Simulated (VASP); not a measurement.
These are PBEsol GGA, VASP's PBE PAW potentials (set 64) (plane waves; VASP) values and carry that method's errors.

The input files of a VASP run:

POSCAR:
```
BPt
1
    2.7750032154    -0.0000000000     0.0000000000
    0.0000000000     2.7750032154     0.0000000000
   -0.0000000000    -0.0000000000     2.7750032154
Pt B
1 1
Direct
  0.0000000000   0.0000000000   0.0000000000
  0.5000000000   0.5000000000   0.5000000000
```

### KPOINTS
```
K-points
0
Gamma
  12 12 12
0 0 0
```

### INCAR
```
SYSTEM = BPt
PREC = Accurate
ENCUT = 600
EDIFF = 1E-7
NELM = 100
ALGO = Normal
LREAL = .FALSE.
LASPH = .TRUE.
ISMEAR = 1
SIGMA = 0.1
GGA = PS
LMAXMIX = 6
LWAVE = .FALSE.
LCHARG = .FALSE.
ISIF = 3
IBRION = 2
NSW = 40
EDIFFG = -0.01
PSTRESS = 20
```

POTCAR, in this order: Pt B (PBE.64 set). Program: vasp_std.

Unless said otherwise, spin-orbit coupling is left out, though it shifts the bands of the heavy elements here.

Q: What does the run give for the energy per atom (σ→0, without the pressure-volume term), band gap (on the k-mesh)?

A: 
* **energy per atom (σ→0)**: -624.9 kJ/mol of atoms
* **band gap (on the k-mesh)**: none (metal, semimetal or under 0.01 eV)

OSZICAR:
```
...
DAV:   7    -0.129794751973E+02    0.26091E+00   -0.11235E+00  1686   0.970E+00    0.658E+00
DAV:   8    -0.129586857169E+02    0.20789E-01   -0.57698E-02  1780   0.199E+00    0.707E-01
DAV:   9    -0.129538045332E+02    0.48812E-02   -0.13357E-02  1718   0.100E+00    0.201E-01
DAV:  10    -0.129534790534E+02    0.32548E-03   -0.17417E-03  1750   0.312E-01    0.177E-02
DAV:  11    -0.129534814917E+02   -0.24383E-05   -0.21929E-05  1764   0.525E-02    0.730E-03
DAV:  12    -0.129534814436E+02    0.48087E-07   -0.11467E-06  1816   0.821E-03    0.380E-03
DAV:  13    -0.129534813448E+02    0.98815E-07   -0.26199E-07   988   0.496E-03
   1 F= -.12686728E+02 E0= -.12686688E+02  d E =-.126867E+02
```

The structure was generated: BPt was put into the CsCl type (Pm-3m), which need not be its known phase. It was relaxed first under an external pressure of 2 GPa. With PSTRESS set, F and E0 in the last line of the OSZICAR include the pressure-volume term, while the energies in the DAV lines and the energy per atom above don't. The electron count is odd and the run is not spin-polarised, which forces a metal.
